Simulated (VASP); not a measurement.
Level of theory: LDA (Ceperley-Alder, Perdew-Zunger), VASP's LDA PAW potentials (set 64) (plane waves; VASP).

Input for VASP

KPOINTS:
```
k-points along high-symmetry lines
10
Line-mode
Reciprocal
  0.000000   0.000000   0.000000 ! GAMMA
  0.000000   0.500000   0.000000 ! M

  0.000000   0.500000   0.000000 ! M
 -0.333333   0.666667   0.000000 ! K

 -0.333333   0.666667   0.000000 ! K
  0.000000   0.000000   0.000000 ! GAMMA

  0.000000   0.000000   0.000000 ! GAMMA
  0.000000   0.000000   0.500000 ! A

  0.000000   0.000000   0.500000 ! A
  0.000000   0.500000   0.500000 ! L

  0.000000   0.500000   0.500000 ! L
 -0.333333   0.666667   0.500000 ! H

 -0.333333   0.666667   0.500000 ! H
  0.000000   0.000000   0.500000 ! A

  0.000000   0.500000   0.500000 ! L
  0.000000   0.500000   0.000000 ! M

 -0.333333   0.666667   0.500000 ! H
 -0.333333   0.666667   0.000000 ! K
```

POSCAR:
```
AlB2
1
    1.4870449588    -2.5756369730     0.0000000000
    1.4870449588     2.5756369730    -0.0000000000
    0.0000000000     0.0000000000     3.2350391498
Al B
1 2
Direct
  0.0000000000   0.0000000000   0.0000000000
  0.3333330000   0.6666670000   0.5000000000
  0.6666670000   0.3333330000   0.5000000000
```

**INCAR**
```
ALGO = Normal
EDIFF = 1E-7
ENCUT = 520
ICHARG = 11
ISMEAR = 0
LASPH = T
LCHARG = F
LORBIT = 11
LREAL = F
LWAVE = F
NELM = 100
PREC = Accurate
SIGMA = 0.05
SYSTEM = AlB2
```

POTCAR, in this order: Al B (LDA.64 set). Program: vasp_std. Read from the step before: CHGCAR.

The run wrote:

OSZICAR:
```
       N       E                     dE             d eps       ncg     rms          rms(c)
DAV:   1     0.557130415062E+01    0.55713E+01   -0.38955E+03  1480   0.875E+02
DAV:   2    -0.179346135012E+02   -0.23506E+02   -0.22488E+02  2112   0.119E+02
DAV:   3    -0.181747410522E+02   -0.24013E+00   -0.23024E+00  1968   0.146E+01
DAV:   4    -0.181754241433E+02   -0.68309E-03   -0.67555E-03  2168   0.642E-01
DAV:   5    -0.181754257915E+02   -0.16482E-05   -0.16500E-05  1984   0.237E-02
DAV:   6    -0.181754258026E+02   -0.11074E-07   -0.10289E-07  2192   0.167E-03
   1 F= -.18175426E+02 E0= -.18174888E+02  d E =-.107472E-02
```

**OUTCAR**
```
 val. band max:        9.8650364813   @ k =   0.0000   0.2778   0.5000

 cond. band min:       9.9356395329   @ k =   0.0000   0.5000   0.1111



 k-point     1 :       0.0000    0.0000    0.0000
  band No.  band energies     occupation
      1      -5.5628      2.00000
      2       5.0846      2.00000
      3       8.7271      2.00000
      4       8.7271      2.00000
      5       9.8047      1.99962
      6      13.7940      0.00000
      7      13.7941      0.00000
      8      17.7124      0.00000

 k-point     2 :       0.0000    0.0556    0.0000
  band No.  band energies     occupation
      1      -5.5043      2.00000
      2       5.1444      2.00000
      3       8.3867      2.00000
      4       8.5402      2.00000
      5       9.8485      1.97923
      6      13.7717      0.00000
      7      14.0949      0.00000
      8      17.7915      0.00000

 k-point     3 :       0.0000    0.1111    0.0000
  band No.  band energies     occupation
      1      -5.3289      2.00000
      2       5.3237      2.00000
      3       7.5032      2.00000
      4       8.0856      2.00000
      5       9.9923      0.07903
      6      13.6550      0.00000
      7      14.8879      0.00000
      8      17.9856      0.00000

 k-point     4 :       0.0000    0.1667    0.0000
  band No.  band energies     occupation
      1      -5.0372      2.00000
      2       5.6211      2.00000
      3       6.3289      2.00000
      4       7.5349      2.00000
      5      10.2369      0.00000
      6      13.4307      0.00000
      7      15.9897      0.00000
      8      17.9284      0.00000

 k-point     5 :       0.0000    0.2222    0.0000
  band No.  band energies     occupation
      1      -4.6303      2.00000
      2       5.0407      2.00000
      3       6.0342      2.00000
      4       6.9952      2.00000
      5      10.5711      0.00000
      6      13.1630      0.00000
      7      16.7021      0.00000
      8      17.2651      0.00000
...
```

The density is held fixed in this step, so its total energy and stress have no physical meaning.

The compound is AlB2 in the AlB2 type structure. It was relaxed first. The electron count is odd and the run is not spin-polarised, which forces a metal.
